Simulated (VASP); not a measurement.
These are HSE06 screened hybrid, VASP's PBE PAW potentials (set 64) (plane waves; VASP) values and carry that method's errors.

VASP input:

KPOINTS:
```
Automatic mesh
0
G
1 1 1
0 0 0
```

### INCAR
```
AEXX = 0.25
ALGO = Normal
EDIFF = 1E-5
ENCUT = 400
GGA = PE
HFSCREEN = 0.2
ISIF = 0
ISMEAR = 0
ISPIN = 2
ISYM = 3
LASPH = .TRUE.
LCHARG = .FALSE.
LHFCALC = .TRUE.
LORBIT = 10
LREAL = .FALSE.
LWAVE = .FALSE.
MAGMOM = 2*1.0000
NELM = 50
NELMIN = 4
NUPDOWN = 2
PREC = Normal
PRECFOCK = Fast
SIGMA = 0.01
SYSTEM = O2 molecule
```

File POSCAR:
```
O2 molecule
1
   11.0000000000     0.0000000000     0.0000000000
    0.0000000000    11.5000000000     0.0000000000
    0.0000000000     0.0000000000    12.0000000000
O
2
Direct
  0.5000000000   0.5000000000   0.4485611708
  0.5000000000   0.5000000000   0.5514388292
```

POTCAR, in this order: O (PBE.64 set). Program: vasp_gam. Read from the step before: WAVECAR.

The resulting files:

**OSZICAR**
```
       N       E                     dE             d eps       ncg     rms          rms(c)
DAV:   1    -0.139967419783E+02   -0.13997E+02   -0.39760E-01    53   0.670E+00    0.494E-01
DAV:   2    -0.140010335210E+02   -0.42915E-02   -0.22322E-02    50   0.119E+00    0.224E-01
DAV:   3    -0.140011759032E+02   -0.14238E-03   -0.11422E-03    44   0.231E-01    0.127E-01
DAV:   4    -0.140011865380E+02   -0.10635E-04   -0.10765E-04    50   0.911E-02    0.717E-02
DAV:   5    -0.140011838111E+02    0.27270E-05   -0.20322E-05    50   0.395E-02
   1 F= -.14001184E+02 E0= -.14001184E+02  d E =-.496861E-18  mag=     2.0000
```

**OUTCAR**
```
------------------------ aborting loop because EDIFF is reached ----------------------------------------
  volume of cell :     1518.00
      direct lattice vectors                 reciprocal lattice vectors
    11.000000000  0.000000000  0.000000000     0.090909091  0.000000000  0.000000000
     0.000000000 11.500000000  0.000000000     0.000000000  0.086956522  0.000000000
     0.000000000  0.000000000 12.000000000     0.000000000  0.000000000  0.083333333
 POSITION                                       TOTAL-FORCE (eV/Angst)
 -----------------------------------------------------------------------------------
      5.50000      5.75000      5.38273         0.000000     -0.000000      1.887977
      5.50000      5.75000      6.61727         0.000000      0.000000     -1.887977
 -----------------------------------------------------------------------------------
    total drift:                                0.000000     -0.000000     -0.000001
  FREE ENERGIE OF THE ION-ELECTRON SYSTEM (eV)
  ---------------------------------------------------
  free  energy   TOTEN  =       -14.0011838111 eV

  energy  without entropy=      -14.0011838111  energy(sigma->0) =      -14.00118381

  exchange ACFDT corr.  =         0.00000000  see jH, gK, PRB 81, 115126

 total charge

# of ion       s       p       d       tot
------------------------------------------
    1        1.644   3.295   0.000   4.939
    2        1.644   3.295   0.000   4.939
--------------------------------------------------
tot          3.288   6.590   0.000   9.878

 magnetization (x)

# of ion       s       p       d       tot
------------------------------------------
    1        0.015   0.826   0.000   0.841
    2        0.015   0.826   0.000   0.841
--------------------------------------------------
tot          0.029   1.652   0.000   1.681
```
(Selected blocks of OUTCAR.)

The cell is a molecule in a box. The box is set by hand. The bond length comes from a PBE relaxation and was not relaxed again with HSE06, so forces along the bond remain.
